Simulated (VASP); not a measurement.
Method: LDA (Ceperley-Alder, Perdew-Zunger), VASP's LDA PAW potentials (set 64) (plane waves; VASP).

VASP ran on this input.

**POSCAR**
```
CsPbI3
12.4277280
  0.4999999932   0.0000000000   0.0000000000
  0.0000000000   0.4999999932   0.0000000000
  0.0000000000   0.0000000000   0.4999999932
Cs Pb I
1 1 3
Direct
  0.0000000000   0.0000000000   0.0000000000
  0.5000000000   0.5000000000   0.5000000000
  0.5000000000   0.0000000000   0.5000000000
  0.0000000000   0.5000000000   0.5000000000
  0.5000000000   0.5000000000   0.0000000000
```

**INCAR**
```
# general
SYSTEM  = CsPbI3
PREC    = Accurate
ENCUT   = 520
LREAL   = .False.
LASPH   = .True.

# electronic loop
EDIFF   = 1E-7
NELM    = 100
ALGO    = Normal
LMAXMIX = 4

# smearing
ISMEAR  = 0
SIGMA   = 0.05

# ions
ISIF    = 2

# output
LWAVE   = .False.
LCHARG  = .False.
```

KPOINTS:
```
Automatic mesh
0
Gamma
4 4 4
0 0 0
```

POTCAR, in this order: Cs_sv Pb_d I (LDA.64 set). Program: vasp_std.

Unless said otherwise, spin-orbit coupling is left out, though it shifts the bands of the heavy elements here.

Task: What does the run give for the energy per atom (σ→0), band gap (on the k-mesh)?

Result: 
```json
{
  "energy per atom (σ→0)": "-3.196 eV/atom",
  "band gap (on the k-mesh)": "1.08 eV"
}
```

OSZICAR:
```
...
DAV:   9    -0.159811171286E+02    0.54205E-03   -0.54138E-03   720   0.649E-01    0.754E-02
DAV:  10    -0.159810243411E+02    0.92788E-04   -0.57552E-04   666   0.182E-01    0.350E-02
DAV:  11    -0.159810234969E+02    0.84419E-06   -0.10895E-04   682   0.629E-02    0.221E-02
DAV:  12    -0.159810227037E+02    0.79315E-06   -0.10209E-05   660   0.219E-02    0.129E-02
DAV:  13    -0.159810224662E+02    0.23746E-06   -0.58714E-07   646   0.557E-03    0.579E-03
DAV:  14    -0.159810222636E+02    0.20268E-06   -0.90153E-07   690   0.727E-03    0.744E-04
DAV:  15    -0.159810222736E+02   -0.10026E-07   -0.97567E-08   424   0.195E-03
   1 F= -.15981022E+02 E0= -.15981022E+02  d E =-.392279E-15
```

The compound is CsPbI3 in the cubic perovskite structure, the ideal cubic form; the compound distorts at low or room temperature. This cell is one point of a volume scan, at 1.03 of the reference volume.
